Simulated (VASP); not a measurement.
All values below come from vdW-DF2, VASP's PBE PAW potentials (set 64) (plane waves; VASP).

A VASP calculation is set up with these files.

**KPOINTS**
```
Automatic mesh
0
Gamma
7 7 9
0 0 0
```

### INCAR
```
SYSTEM = IrO2
PREC = Accurate
ENCUT = 520
EDIFF = 1E-7
NELM = 100
ALGO = Normal
LREAL = .FALSE.
LASPH = .TRUE.
ISMEAR = 1
SIGMA = 0.1
GGA = ML
ZAB_VDW = -1.8867
LUSE_VDW = .TRUE.
AGGAC = 0.0
LMAXMIX = 6
LWAVE = .FALSE.
LCHARG = .FALSE.
ISIF = 4
IBRION = 2
NSW = 30
EDIFFG = -0.01
```

POSCAR:
```
IrO2
1
    4.6326974841     0.0000000000     0.0000000000
    0.0000000000     4.6326974841     0.0000000000
    0.0000000000     0.0000000000     3.2633345244
Ir O
2 4
Direct
  0.0000000000   0.0000000000   0.0000000000
  0.5000000000   0.5000000000   0.5000000000
  0.3081221549   0.3081221549   0.0000000000
  0.8081221549   0.1918778451   0.5000000000
  0.1918778451   0.8081221549   0.5000000000
  0.6918778451   0.6918778451   0.0000000000
```

POTCAR, in this order: Ir O (PBE.64 set). Program: vasp_std.

The run wrote:

OSZICAR:
```
       N       E                     dE             d eps       ncg     rms          rms(c)
DAV:   1     0.485449792859E+03    0.48545E+03   -0.21452E+04  2508   0.165E+03
DAV:   2     0.232030890715E+02   -0.46225E+03   -0.45205E+03  2610   0.472E+02
DAV:   3    -0.373356408450E+02   -0.60539E+02   -0.59109E+02  3635   0.162E+02
DAV:   4    -0.397888275282E+02   -0.24532E+01   -0.23939E+01  3194   0.326E+01
DAV:   5    -0.398709818953E+02   -0.82154E-01   -0.81975E-01  3364   0.612E+00    0.415E+01
DAV:   6    -0.303733894498E+02    0.94976E+01   -0.84440E+01  3762   0.740E+01    0.217E+01
DAV:   7    -0.287582578388E+02    0.16151E+01   -0.11981E+01  3809   0.398E+01    0.124E+01
DAV:   8    -0.286795711588E+02    0.78687E-01   -0.12190E+00  3951   0.121E+01    0.256E+00
DAV:   9    -0.286734278267E+02    0.61433E-02   -0.41644E-02  3222   0.198E+00    0.985E-01
DAV:  10    -0.286676698761E+02    0.57580E-02   -0.21564E-02  3799   0.182E+00    0.178E-01
DAV:  11    -0.286673697875E+02    0.30009E-03   -0.26232E-03  3200   0.374E-01    0.443E-02
DAV:  12    -0.286673863779E+02   -0.16590E-04   -0.12448E-04  3484   0.144E-01    0.360E-02
DAV:  13    -0.286673810941E+02    0.52838E-05   -0.34438E-05  3750   0.668E-02    0.546E-03
DAV:  14    -0.286673806697E+02    0.42436E-06   -0.12266E-06  4088   0.105E-02    0.179E-03
DAV:  15    -0.286673805031E+02    0.16668E-06   -0.57586E-08  1961   0.299E-03    0.565E-04
DAV:  16    -0.286673804569E+02    0.46156E-07   -0.18116E-08  1829   0.144E-03
   1 F= -.28667380E+02 E0= -.28666527E+02  d E =-.286674E+02
       N       E                     dE             d eps       ncg     rms          rms(c)
DAV:   1    -0.286674040860E+02   -0.23583E-04   -0.16406E-02  2539   0.992E-01    0.709E-02
DAV:   2    -0.286674110561E+02   -0.69700E-05   -0.55236E-04  3377   0.210E-01    0.452E-02
DAV:   3    -0.286673915582E+02    0.19498E-04   -0.23469E-05  3279   0.443E-02    0.190E-02
DAV:   4    -0.286673895979E+02    0.19603E-05   -0.11893E-05  3327   0.281E-02    0.412E-03
DAV:   5    -0.286673895461E+02    0.51803E-07   -0.16331E-06  2781   0.119E-02    0.188E-03
DAV:   6    -0.286673895129E+02    0.33175E-07   -0.87622E-08  1629   0.264E-03
   2 F= -.28667390E+02 E0= -.28666536E+02  d E =-.905602E-05
       N       E                     dE             d eps       ncg     rms          rms(c)
DAV:   1    -0.286674062748E+02   -0.16729E-04   -0.30780E-03  2530   0.430E-01    0.308E-02
DAV:   2    -0.286674071759E+02   -0.90109E-06   -0.10310E-04  3389   0.908E-02    0.196E-02
DAV:   3    -0.286674034619E+02    0.37140E-05   -0.43806E-06  3283   0.191E-02    0.820E-03
DAV:   4    -0.286674029957E+02    0.46611E-06   -0.22255E-06  3329   0.121E-02    0.174E-03
DAV:   5    -0.286674030243E+02   -0.28582E-07   -0.29523E-07  2270   0.511E-03
   3 F= -.28667403E+02 E0= -.28666550E+02  d E =-.225674E-04
```

OUTCAR:
```
------------------------ aborting loop because EDIFF is reached ----------------------------------------
  FORCE on cell =-STRESS in cart. coord.  units (eV):
  Direction    XX          YY          ZZ          XY          YZ          ZX
  --------------------------------------------------------------------------------------
  Total        0.0316539      0.0316539      0.0304061      0.0000000      0.0000000      0.0000000
  in kB        0.7241170      0.7241170      0.6955705      0.0000000      0.0000000      0.0000000
  external PRESSURE =       0.7146015 kB  Pullay stress =       0.0000000 kB
  volume of cell :       70.04
      direct lattice vectors                 reciprocal lattice vectors
     4.633348521  0.000000000  0.000000000     0.215826631  0.000000000  0.000000000
     0.000000000  4.633348521  0.000000000    -0.000000000  0.215826631  0.000000000
     0.000000000  0.000000000  3.262417519     0.000000000  0.000000000  0.306521159
  FREE ENERGIE OF THE ION-ELECTRON SYSTEM (eV)
  ---------------------------------------------------
  free  energy   TOTEN  =       -28.6674030243 eV

  energy  without entropy=      -28.6648426863  energy(sigma->0) =      -28.66654958

 reached required accuracy - stopping structural energy minimisation
```
(Selected blocks of OUTCAR.)

### CONTCAR
```
IrO2
   1.00000000000000
     4.6333485210310430    0.0000000000000000    0.0000000000000000
     0.0000000000000000    4.6333485210310430    0.0000000000000000
     0.0000000000000000    0.0000000000000000    3.2624175193344165
  Ir              O
     2     4
Direct
     0.0000000000000000    0.0000000000000000    0.0000000000000000
     0.5000000000000000    0.5000000000000000    0.5000000000000000
     0.3081770985806594    0.3081770985806594    0.0000000000000000
     0.8081770985806594    0.1918229014193406    0.5000000000000000
     0.1918229014193406    0.8081770985806594    0.5000000000000000
     0.6918229014193406    0.6918229014193406    0.0000000000000000
```

The compound is IrO2 in the rutile structure. This run relaxes it. Symmetry was kept, so distortions that lower it aren't found.
